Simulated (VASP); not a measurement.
VASP runs on Mg$_{2}$Ge (antifluorite) share one base input (PBE GGA, plane waves, VASP's PBE PAW potentials (set 64)) and change the settings named in each case.

**POSCAR**
```
Mg2Ge
1
    0.0000000000     3.2589000000     3.2589000000
    3.2589000000     0.0000000000     3.2589000000
    3.2589000000     3.2589000000     0.0000000000
Mg Ge
2 1
Direct
  0.2500000000   0.2500000000   0.2500000000
  0.7500000000   0.7500000000   0.7500000000
  0.0000000000   0.0000000000   0.0000000000
```

### KPOINTS
```
K-points
0
Gamma
  5 5 5
```

### INCAR
```
ISIF  =  2
GGA  =  PE
ENCUT  =  400
LASPH  =  .TRUE.
LMAXMIX  =  4
ISMEAR  =  0
NELM  =  100
LREAL  =  .FALSE.   ! projection in real space or not
ALGO  =  Normal
PREC  =  Accurate
LWAVE  =  .FALSE.
LCHARG  =  .FALSE.
SYSTEM  =  Mg2Ge
SIGMA  =  0.05   ! width (eV)
EDIFF  =  1E-6
```

POTCAR, in this order: Mg Ge_d (PBE.64 set). Program: vasp_std.

```csv
change,pressure (GPa),electronic steps
base run,-2.42,12
EDIFF = 1E-2,4.13,8
EDIFF = 1E-3,-2.28,9
EDIFF = 1E-4,-2.61,10
EDIFF = 1E-5,-2.42,12
EDIFF = 1E-8,-2.40,15
```

At EDIFF = 1E-2 the run stops before the density is self-consistent, and the pressure comes out with the wrong sign: 4.13 GPa against -2.42 GPa in the base run. That value is a leftover of the early stop, not a property of the crystal.

 

Left out are runs that ran out of time, are held back, or changed the cell or the kind of run, fixed moments of cells without a moment, rows past the twelfth, gaps on odd meshes, pressures of charged cells and columns that move by less than the noise.

The compound is Mg2Ge in the antifluorite structure. The cell was not relaxed at this level.
